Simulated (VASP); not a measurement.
Consider the following.

```
CELL_PARAMETERS angstrom
      2.80717     0.00000     0.00000
      0.00000     2.80717     0.00000
      0.00000     0.00000     2.80717
ATOMIC_POSITIONS crystal
  Cr 0.00000 0.00000 0.00000
  Cr 0.50000 0.50000 0.50000
```

Method: PBEsol GGA, VASP's PBE PAW potentials (set 64) (plane waves; VASP). Numerical set-up: 480 eV cut-off, 12×12×12 Γ-centred mesh, first-order Methfessel-Paxton smearing of 0.10 eV, potentials Cr_pv.

Task: The ions, cell shape and volume at an external pressure of 5.0 GPa are relaxed. Which structure does the run end with?

Result: 
```
CELL_PARAMETERS angstrom
      2.79511     0.00000     0.00000
      0.00000     2.79511     0.00000
      0.00000     0.00000     2.79511
ATOMIC_POSITIONS crystal
  Cr 0.00000 0.00000 0.00000
  Cr 0.50000 0.50000 0.50000
```
Space group Im-3m (229), at a tolerance of 0.03 Å.

Task: How do energy and volume change from the first to the last step?

Result: The energy (σ→0) changes by +2.7 meV/atom and the volume by -1.3 %, in 5 ionic steps.

The crystal is bcc Cr, treated as non-magnetic, without its antiferromagnetic order. This run relaxes it under an external pressure of 5 GPa. Symmetry was kept, so distortions that lower it aren't found. The run is not spin-polarised, so no magnetic state was tried.
